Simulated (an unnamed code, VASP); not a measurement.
**Te2Pd in two plane-wave programs**

Aim: how closely do two programs agree when they are given the same cell, functional and k mesh? The cell is taken from a series of runs on this material, whose earlier steps may have relaxed, scaled, displaced or heated it; both programs get it as it stands.

Main program and level: unnamed code; plane waves, with VASP 6.6.1 beside it; LDA.

### Step 1. Starting point

The cell holds 3 atoms: 1 Pd and 2 Te. Cell: a = 3.750 Å, b = 3.779 Å, c = 31.000 Å, α = 90.0°, β = 90.0°, γ = 119.8°. Vacuum lies along c.

Coordinates:

```xyz
3
Lattice="3.7504 0.0000 0.0000 -1.8752 3.2804 0.0000 0.0000 0.0000 31.0000" Properties=species:S:1:pos:R:3
Pd    0.0000    2.1949   10.0000
Te    1.8752    1.0895   11.5395
Te    1.8752    1.0895    8.4605
```

### Step 2. VASP: zone-centre phonons, LDA

Second derivatives magnify differences that forces hide, and they need a tight electronic threshold.

Lines of VASP's logs that name or quote its potential files are left out.

INCAR

```
SYSTEM = Te2Pd
PREC = Accurate
ENCUT = 500
EDIFF = 1E-08
NELM = 120
ISMEAR = 1
SIGMA = 0.2
LREAL = .FALSE.
ALGO = Normal
GGA = PW92
NBANDS = 17
LASPH = .TRUE.
LORBIT = 11
LWAVE = .FALSE.
LCHARG = .FALSE.
ISIF = 2
IBRION = 8
GGA_COMPAT = .FALSE.
NELMDL = -8
KPAR = 2
```

POSCAR

```
Te2Pd
1.0
    3.7503792358      0.0000000000      0.0000000000
   -1.8751896179      3.2804029290      0.0000000000
    0.0000000000      0.0000000000     31.0000000000
Pd Te
1 2
Direct
    0.3345461610      0.6690923221      0.3225806452
    0.6660602527      0.3321205056      0.3722419157
    0.6660602527      0.3321205056      0.2729193747
```

KPOINTS

```
Automatic mesh
0
Gamma
15 15 1
0 0 0
```

Potentials, in the order of the species: Pd and Te (LDA family, release 64).

Launch:

```
$ mpirun -np 2 vasp_std
```

Numbers of over 12 decimals in the logs are rounded to 6 here.

What it wrote:

```text
[banner, memory and clock lines left out]
running    2 mpi-ranks, on    1 nodes
 distrk:  each k-point on    1 cores,    2 groups
 distr:  one band on    1 cores,    1 groups

 POSCAR found type information on POSCAR PdTe
 POSCAR found :  2 types and       3 ions
|                                                                             |
|               ----> ADVICE to this user running VASP <----                  |
|                                                                             |
|     You enforced a specific xc type in the INCAR file but a different       |
|     [... a line on the potential file left out ...]
|     I HOPE YOU KNOW WHAT YOU ARE DOING!                                     |
|                                                                             |

 LDA part: xc-table for (Slater(with rela. corr.)+PW92), standard interpolation
 POSCAR, INCAR and KPOINTS ok, starting setup
 FFT: planning ... GRIDC
 FFT: planning ... GRID_SOFT
 FFT: planning ... GRID
 WAVECAR not read
 entering main loop
       N       E                     dE             d eps       ncg     rms          rms(c)
DAV:   1     0.157392583751E+03    0.15739E+03   -0.64583E+03  2176   0.862E+02
DAV:   2     0.263416751182E+00   -0.15713E+03   -0.14870E+03  3319   0.158E+02
DAV:   3    -0.141723634942E+02   -0.14436E+02   -0.14316E+02  2618   0.586E+01
DAV:   4    -0.145015485191E+02   -0.32919E+00   -0.32842E+00  3479   0.100E+01
DAV:   5    -0.145053181221E+02   -0.37696E-02   -0.37694E-02  3444   0.105E+00
DAV:   6    -0.145053976045E+02   -0.79482E-04   -0.79482E-04  3488   0.101E-01
DAV:   7    -0.145054000801E+02   -0.24755E-05   -0.24754E-05  3518   0.168E-02
DAV:   8    -0.145054001606E+02   -0.80571E-07   -0.80798E-07  3477   0.221E-03    0.127E+01
DAV:   9    -0.142956525649E+02    0.20975E+00   -0.66801E-01  2589   0.781E+00    0.728E+00
DAV:  10    -0.143341718593E+02   -0.38519E-01   -0.99679E-01  2669   0.101E+01    0.260E+00
DAV:  11    -0.142018241606E+02    0.13235E+00   -0.54759E-01  2466   0.761E+00    0.438E-01
DAV:  12    -0.142035809614E+02   -0.17568E-02   -0.31517E-02  2877   0.105E+00    0.399E-01
DAV:  13    -0.142027519376E+02    0.82902E-03   -0.29995E-03  2774   0.538E-01    0.110E-01
DAV:  14    -0.142029057864E+02   -0.15385E-03   -0.23367E-04  2584   0.971E-02    0.826E-02
[...]
DAV:  25    -0.142035772851E+02   -0.71825E-06   -0.29076E-08  2336   0.130E-03    0.354E-04
DAV:  26    -0.142035776502E+02   -0.36517E-06   -0.63456E-09  2172   0.362E-04    0.713E-04
DAV:  27    -0.142035778593E+02   -0.20905E-06   -0.22346E-09  2227   0.362E-04    0.103E-04
DAV:  28    -0.142035779356E+02   -0.76336E-07   -0.26454E-10  2252   0.163E-04    0.196E-04
DAV:  29    -0.142035779929E+02   -0.57317E-07    0.26681E-11  2192   0.103E-04    0.598E-05
DAV:  30    -0.142035780485E+02   -0.55528E-07    0.30296E-10  2049   0.667E-05    0.571E-05
DAV:  31    -0.142035780665E+02   -0.18057E-07    0.38173E-10  1783   0.106E-04    0.244E-05
DAV:  32    -0.142035780705E+02   -0.39895E-08    0.54106E-10  2096   0.206E-05
   1 F= -.14203578E+02 E0= -.14200867E+02  d E =-.813247E-02
 Linear response reoptimize wavefunctions to high precision
DAV:   1    -0.142035780716E+02   -0.10839E-08    0.55269E-10  2043   0.728E-06
DAV:   2    -0.142035780716E+02   -0.81855E-11    0.55901E-10  2001   0.324E-06
 Linear response DOF=           6
 Linear response progress:
  Degree of freedom:   1/  6
       N       E                     dE             d eps       ncg     rms          rms(c)
RMM:   1    -0.260772722406E+00   -0.26077E+00   -0.27964E-01  6804   0.341E+00
RMM:   2    -0.256809273409E+00    0.39634E-02   -0.64628E-03  5847   0.496E-01    0.152E-01
RMM:   3    -0.257036872155E+00   -0.22760E-03   -0.17978E-04  5879   0.942E-02    0.914E-02
RMM:   4    -0.257617690252E+00   -0.58082E-03   -0.30146E-04  6126   0.101E-01    0.169E-02
RMM:   5    -0.257552173177E+00    0.65517E-04   -0.85261E-06  6152   0.205E-02    0.985E-03
RMM:   6    -0.257503344235E+00    0.48829E-04   -0.54425E-06  6362   0.130E-02    0.166E-03
RMM:   7    -0.257507471035E+00   -0.41268E-05   -0.85765E-07  6521   0.478E-03    0.119E-03
RMM:   8    -0.257502776755E+00    0.46943E-05   -0.78949E-07  6647   0.126E-03    0.673E-04
RMM:   9    -0.257497227974E+00    0.55488E-05   -0.35837E-08  6647   0.756E-04    0.917E-05
RMM:  10    -0.257497695101E+00   -0.46713E-06   -0.50670E-08  6998   0.209E-04    0.599E-05
RMM:  11    -0.257497719000E+00   -0.23899E-07   -0.10805E-08  6741   0.633E-05    0.189E-05
RMM:  12    -0.257497860477E+00   -0.14148E-06   -0.12068E-08  6951   0.271E-05    0.627E-06
RMM:  13    -0.257497921358E+00   -0.60881E-07    0.15449E-09  6849   0.159E-05    0.192E-06
RMM:  14    -0.257497914271E+00    0.70870E-08   -0.33994E-09  6381   0.921E-06    0.127E-06
 first order change of Fermi-energy  -0.96529E-04
 force on displaced ion       1 direction 1 :  -6.799  -0.008   0.000
 Linear response progress:
  Degree of freedom:   2/  6
       N       E                     dE             d eps       ncg     rms          rms(c)
RMM:   1    -0.260726511777E+00   -0.26073E+00   -0.27885E-01  3903   0.341E+00
RMM:   2    -0.256848938963E+00    0.38776E-02   -0.64211E-03  3310   0.494E-01    0.152E-01
RMM:   3    -0.257082346270E+00   -0.23341E-03   -0.18123E-04  3326   0.941E-02    0.919E-02
[...]
RMM:  15    -0.257547272573E+00    0.59461E-07    0.64595E-09  4004   0.173E-05    0.169E-06
RMM:  16    -0.257547268023E+00    0.45506E-08    0.57490E-09  3760   0.120E-05    0.101E-06
 first order change of Fermi-energy  -0.92550E-02
 force on displaced ion       1 direction 2 :   0.000  -6.834   0.000
 Linear response progress:
  Degree of freedom:   3/  6
       N       E                     dE             d eps       ncg     rms          rms(c)
RMM:   1    -0.282642704622E+00   -0.28264E+00   -0.27063E-01  4039   0.336E+00
RMM:   2    -0.277624638889E+00    0.50181E-02   -0.65791E-03  3322   0.526E-01    0.172E-01
RMM:   3    -0.277820802083E+00   -0.19616E-03   -0.18229E-04  3364   0.989E-02    0.995E-02
RMM:   4    -0.278268683582E+00   -0.44788E-03   -0.10954E-04  3563   0.607E-02    0.162E-02
RMM:   5    -0.278302421753E+00   -0.33738E-04   -0.12276E-05  3848   0.162E-02    0.721E-03
RMM:   6    -0.278289210943E+00    0.13211E-04   -0.22927E-06  3738   0.697E-03    0.467E-03
RMM:   7    -0.278264139199E+00    0.25072E-04   -0.15523E-06  3822   0.695E-03    0.153E-03
RMM:   8    -0.278272553931E+00   -0.84147E-05   -0.34913E-07  3778   0.333E-03    0.771E-04
RMM:   9    -0.278270324679E+00    0.22293E-05   -0.13554E-08  3892   0.870E-04    0.364E-04
RMM:  10    -0.278268508909E+00    0.18158E-05    0.18736E-09  3840   0.523E-04    0.948E-05
RMM:  11    -0.278268986593E+00   -0.47768E-06    0.32389E-08  3798   0.158E-04    0.356E-05
RMM:  12    -0.278269084167E+00   -0.97574E-07    0.22316E-08  3985   0.583E-05    0.227E-05
RMM:  13    -0.278269118822E+00   -0.34655E-07   -0.26775E-09  3964   0.404E-05    0.966E-06
RMM:  14    -0.278269104781E+00    0.14041E-07   -0.13939E-09  4048   0.374E-05    0.817E-06
RMM:  15    -0.278269102235E+00    0.25465E-08   -0.24476E-09  4081   0.328E-05    0.447E-06
 first order change of Fermi-energy   0.41660E-03
 force on displaced ion       1 direction 3 :  -0.000  -0.006  -6.789
 Linear response progress:
  Degree of freedom:   4/  6
       N       E                     dE             d eps       ncg     rms          rms(c)
RMM:   1    -0.411230106846E-01   -0.41123E-01    0.23829E-02  9411   0.105E+00
RMM:   2    -0.404172593734E-01    0.70575E-03   -0.16482E-03  6167   0.228E-01    0.690E-02
RMM:   3    -0.403344603784E-01    0.82799E-04   -0.91526E-05  6181   0.567E-02    0.412E-02
RMM:   4    -0.402585178010E-01    0.75943E-04   -0.14298E-05  6616   0.208E-02    0.160E-02
RMM:   5    -0.402271397216E-01    0.31378E-04   -0.16445E-06  6757   0.723E-03    0.361E-03
RMM:   6    -0.402256112648E-01    0.15285E-05   -0.54315E-07  6905   0.299E-03    0.151E-03
RMM:   7    -0.402250869950E-01    0.52427E-06   -0.11962E-07  6946   0.784E-04    0.903E-04
RMM:   8    -0.402248264982E-01    0.26050E-06   -0.12880E-07  6966   0.260E-04    0.570E-04
RMM:   9    -0.402244970205E-01    0.32948E-06    0.96251E-10  6853   0.277E-04    0.595E-05
RMM:  10    -0.402244519213E-01    0.45099E-07   -0.88514E-08  7027   0.791E-05    0.274E-05
RMM:  11    -0.402244405890E-01    0.11332E-07   -0.21121E-08  6978   0.333E-05    0.172E-05
RMM:  12    -0.402244442644E-01   -0.36754E-08   -0.36045E-08  6861   0.338E-05    0.592E-06
 first order change of Fermi-energy  -0.15338E-03
 force on displaced ion       2 direction 1 :  -3.932  -0.001   0.001
 Linear response progress:
  Degree of freedom:   5/  6
       N       E                     dE             d eps       ncg     rms          rms(c)
RMM:   1    -0.413905031988E-01   -0.41391E-01    0.24169E-02  5305   0.105E+00
RMM:   2    -0.406480268228E-01    0.74248E-03   -0.16486E-03  3512   0.230E-01    0.702E-02
RMM:   3    -0.405673774397E-01    0.80649E-04   -0.89559E-05  3489   0.579E-02    0.421E-02
RMM:   4    -0.404934353365E-01    0.73942E-04   -0.12376E-05  3745   0.214E-02    0.165E-02
RMM:   5    -0.404633335762E-01    0.30102E-04    0.19668E-08  3850   0.838E-03    0.411E-03
RMM:   6    -0.404621304180E-01    0.12032E-05   -0.22255E-06  3867   0.508E-03    0.264E-03
RMM:   7    -0.404610562110E-01    0.10742E-05    0.22067E-07  3884   0.208E-03    0.969E-04
RMM:   8    -0.404606873642E-01    0.36885E-06    0.17092E-08  3955   0.431E-04    0.447E-04
RMM:   9    -0.404604482886E-01    0.23908E-06    0.53300E-08  3903   0.315E-04    0.104E-04
RMM:  10    -0.404604122498E-01    0.36039E-07   -0.53141E-08  3922   0.125E-04    0.417E-05
RMM:  11    -0.404603859101E-01    0.26340E-07    0.82928E-09  3929   0.363E-05    0.173E-05
RMM:  12    -0.404603811079E-01    0.48022E-08    0.84324E-09  3909   0.362E-05    0.106E-05
 first order change of Fermi-energy   0.52658E-02
 force on displaced ion       2 direction 2 :   0.000  -3.958   0.041
 Linear response progress:
  Degree of freedom:   6/  6
       N       E                     dE             d eps       ncg     rms          rms(c)
RMM:   1    -0.798672293494E-01   -0.79867E-01    0.36015E-02  5043   0.104E+00
RMM:   2    -0.793445679701E-01    0.52266E-03   -0.16788E-03  3595   0.238E-01    0.185E-01
RMM:   3    -0.792378987061E-01    0.10667E-03   -0.17206E-04  3814   0.770E-02    0.117E-01
RMM:   4    -0.792363777997E-01    0.15209E-05   -0.22626E-04  3928   0.736E-02    0.581E-02
RMM:   5    -0.791487530022E-01    0.87625E-04   -0.94685E-05  3809   0.505E-02    0.139E-02
RMM:   6    -0.791467853654E-01    0.19676E-05   -0.36952E-06  3808   0.116E-02    0.868E-03
RMM:   7    -0.791436753007E-01    0.31101E-05   -0.10578E-06  3861   0.535E-03    0.176E-03
RMM:   8    -0.791439456285E-01   -0.27033E-06   -0.13886E-07  3896   0.265E-03    0.911E-04
RMM:   9    -0.791444789843E-01   -0.53336E-06   -0.27305E-08  3919   0.768E-04    0.601E-04
RMM:  10    -0.791449572042E-01   -0.47822E-06   -0.32787E-08  3875   0.391E-04    0.242E-04
RMM:  11    -0.791454002951E-01   -0.44309E-06   -0.94698E-08  3903   0.257E-04    0.169E-04
RMM:  12    -0.791462228148E-01   -0.82252E-06   -0.87502E-08  3945   0.193E-04    0.107E-04
RMM:  13    -0.791463916303E-01   -0.16882E-06   -0.26536E-07  4051   0.804E-05    0.516E-05
RMM:  14    -0.791469927005E-01   -0.60107E-06   -0.10614E-07  4027   0.130E-04    0.395E-05
RMM:  15    -0.791470780782E-01   -0.85378E-07   -0.28056E-07  4134   0.543E-05    0.160E-05
RMM:  16    -0.791471020511E-01   -0.23973E-07   -0.29046E-08  4158   0.376E-05    0.168E-05
RMM:  17    -0.791470983995E-01    0.36516E-08   -0.60137E-08  4065   0.244E-05    0.434E-06
 first order change of Fermi-energy  -0.11625E+01
 force on displaced ion       2 direction 3 :  -0.000   0.028  -6.954
 Linear response finished
```

Hardware: 2 MPI ranks of AMD EPYC 9R45 (Zen 5), shared host.

OUTCAR, selected parts (step 2):

```text
ion  position               nearest neighbor table
   1  0.335  0.669  0.323-   3 2.66   2 2.66   3 2.67   2 2.67   3 2.67   2 2.67
   2  0.666  0.332  0.372-   1 2.66   1 2.67   1 2.67   3 3.08
   3  0.666  0.332  0.273-   1 2.66   1 2.67   1 2.67   2 3.08

  LATTYP: Found a base centered orthorhombic cell.
 ALAT       =     3.7503792358
 B/A-ratio  =     1.7493713157
 C/A-ratio  =     8.2658307470

 Subroutine GETGRP returns: Found  4 space group operations
 (whereof  2 operations were pure point group operations)

The static configuration has the point symmetry C_1h.
 The point group associated with its full space group is C_2v.

 Found     64 irreducible k-points:

   k-points           NKPTS =     64   k-points in BZ     NKDIM =     64   number of bands    NBANDS=     17

   dimension x,y,z NGX =    28 NGY =   28 NGZ =  240
   dimension x,y,z NGXF=    56 NGYF=   56 NGZF=  480

   ENCUT  =  500.0 eV  36.75 Ry    6.06 a.u.   6.84  6.89 56.52*2*pi/ulx,y,z

   NELECT =      22.0000    total number of electrons

 k-points in reciprocal lattice and weights: Automatic mesh
   0.00000000  0.00000000  0.00000000       0.004
   0.06666667 -0.00000000  0.00000000       0.018
   0.13333333 -0.00000000  0.00000000       0.018
   0.20000000 -0.00000000  0.00000000       0.018
   0.26666667 -0.00000000  0.00000000       0.018
   0.33333333 -0.00000000  0.00000000       0.018
   0.40000000 -0.00000000  0.00000000       0.018
   0.46666667 -0.00000000  0.00000000       0.018
   0.00000000  0.06666667  0.00000000       0.009
[...]
0.00000000  0.46666667  0.00000000       0.009
   0.06666667  0.46666667  0.00000000       0.009

 average (electrostatic) potential at core
       1 -83.5935       2 -97.9184       3 -97.9184

  Total        0.0123715     -0.1749839      0.0766538      0.0000000      0.0000000      0.0000000
  in kB        0.0519718     -0.7350968      0.3220179      0.0000000      0.0000000      0.0000000
  external PRESSURE =      -0.1203690 kB  Pullay stress =       0.0000000 kB

  energy-cutoff  :      500.00
  volume of cell :      381.39
      direct lattice vectors                 reciprocal lattice vectors
     3.750379236  0.000000000  0.000000000     0.266639702  0.152420300  0.000000000
    -1.875189618  3.280402929  0.000000000     0.000000000  0.304840601  0.000000000
     0.000000000  0.000000000 31.000000000     0.000000000  0.000000000  0.032258065

 POSITION                                       TOTAL-FORCE (eV/Angst)
 -----------------------------------------------------------------------------------
     -0.00000      2.19489     10.00000         0.000000     -0.000349      0.000000
      1.87519      1.08949     11.53950        -0.000000      0.000175      0.027137
      1.87519      1.08949      8.46050        -0.000000      0.000175     -0.027137
 -----------------------------------------------------------------------------------
    total drift:                                0.000000     -0.000488      0.000025

 Eigenvectors and eigenvalues of the dynamical matrix
 ----------------------------------------------------

   1 f  =    4.722819 THz    29.674349 2PiTHz  157.536297 cm-1    19.532003 meV
             X         Y         Z           dx          dy          dz
     -0.000000  2.194892 10.000000    -0.000000    0.828669   -0.000000
      1.875190  1.089489 11.539499     0.000000   -0.378618    0.115334
      1.875190  1.089489  8.460501     0.000000   -0.378618   -0.115334

   2 f  =    4.704241 THz    29.557621 2PiTHz  156.916605 cm-1    19.455171 meV
             X         Y         Z           dx          dy          dz
     -0.000000  2.194892 10.000000    -0.839972   -0.000000    0.000000
      1.875190  1.089489 11.539499     0.383698    0.000000   -0.000000
      1.875190  1.089489  8.460501     0.383698    0.000000   -0.000000

   3 f  =    4.698591 THz    29.522116 2PiTHz  156.728116 cm-1    19.431801 meV
             X         Y         Z           dx          dy          dz
     -0.000000  2.194892 10.000000    -0.000000   -0.000000   -0.840346
      1.875190  1.089489 11.539499     0.000000    0.006228    0.383237
      1.875190  1.089489  8.460501     0.000000   -0.006228    0.383237

   4 f  =    4.482924 THz    28.167041 2PiTHz  149.534244 cm-1    18.539875 meV
             X         Y         Z           dx          dy          dz
     -0.000000  2.194892 10.000000    -0.000000   -0.137103   -0.000000
      1.875190  1.089489 11.539499     0.000000    0.062477    0.697637
      1.875190  1.089489  8.460501     0.000000    0.062477   -0.697637

   5 f  =    2.933816 THz    18.433711 2PiTHz   97.861575 cm-1    12.133283 meV
             X         Y         Z           dx          dy          dz
     -0.000000  2.194892 10.000000    -0.000000   -0.000000   -0.007375
      1.875190  1.089489 11.539499     0.000000   -0.707079    0.003405
      1.875190  1.089489  8.460501    -0.000000    0.707079    0.003405

   6 f  =    2.923238 THz    18.367247 2PiTHz   97.508730 cm-1    12.089536 meV
             X         Y         Z           dx          dy          dz
     -0.000000  2.194892 10.000000     0.000000    0.000000    0.000000
      1.875190  1.089489 11.539499     0.707107    0.000000   -0.000000
      1.875190  1.089489  8.460501    -0.707107   -0.000000    0.000000

   7 f/i=    0.000831 THz     0.005219 2PiTHz    0.027709 cm-1     0.003435 meV
             X         Y         Z           dx          dy          dz
     -0.000000  2.194892 10.000000     0.542630    0.000000   -0.000000
      1.875190  1.089489 11.539499     0.593950    0.000000   -0.000000
      1.875190  1.089489  8.460501     0.593950    0.000000   -0.000000

   8 f/i=    0.001458 THz     0.009164 2PiTHz    0.048648 cm-1     0.006032 meV
             X         Y         Z           dx          dy          dz
     -0.000000  2.194892 10.000000    -0.000000    0.542688    0.000000
      1.875190  1.089489 11.539499    -0.000000    0.593923    0.000137
      1.875190  1.089489  8.460501    -0.000000    0.593923   -0.000137

   9 f/i=    0.002700 THz     0.016963 2PiTHz    0.090055 cm-1     0.011165 meV
             X         Y         Z           dx          dy          dz
     -0.000000  2.194892 10.000000     0.000000   -0.000000    0.542000
      1.875190  1.089489 11.539499     0.000000    0.000035    0.594237
      1.875190  1.089489  8.460501     0.000000   -0.000035    0.594237

 ELASTIC MODULI CONTR FROM IONIC RELAXATION (kBar)
 Direction    XX          YY          ZZ          XY          YZ          ZX
 --------------------------------------------------------------------------------
 XX        -148.3488    -79.7857   -153.3459     -0.0000      0.0000     -0.0000
 YY         -79.7857   -164.2486   -160.6443     -0.0000      0.0000      0.0000
 ZZ        -153.3459   -160.6443   -208.8725     -0.0000      0.0000     -0.0000
 XY          -0.0000     -0.0000     -0.0000    -39.1890     -0.0000     -0.0000
 YZ           0.0000      0.0000      0.0000     -0.0000    -87.1082     -0.0000
 ZX          -0.0000      0.0000     -0.0000     -0.0000     -0.0000    -75.6852
 --------------------------------------------------------------------------------
```

(Part 1 of 2 ends here.)

[Lines on the potential files, build, host, timing and source positions are cut from VASP's logs without a mark.]

[Logs are printed without paths, hosts, clocks, repeated set-up lines and the standing remarks that a program may print on its own settings, such as how far it seeks lower states.]

[Hosts, paths, dates, database ids (printed as entryN), source tags and the programs' standing remarks are cut or masked in the printed files.]

[VASP runs that did not converge can be left out without a line of their own.]
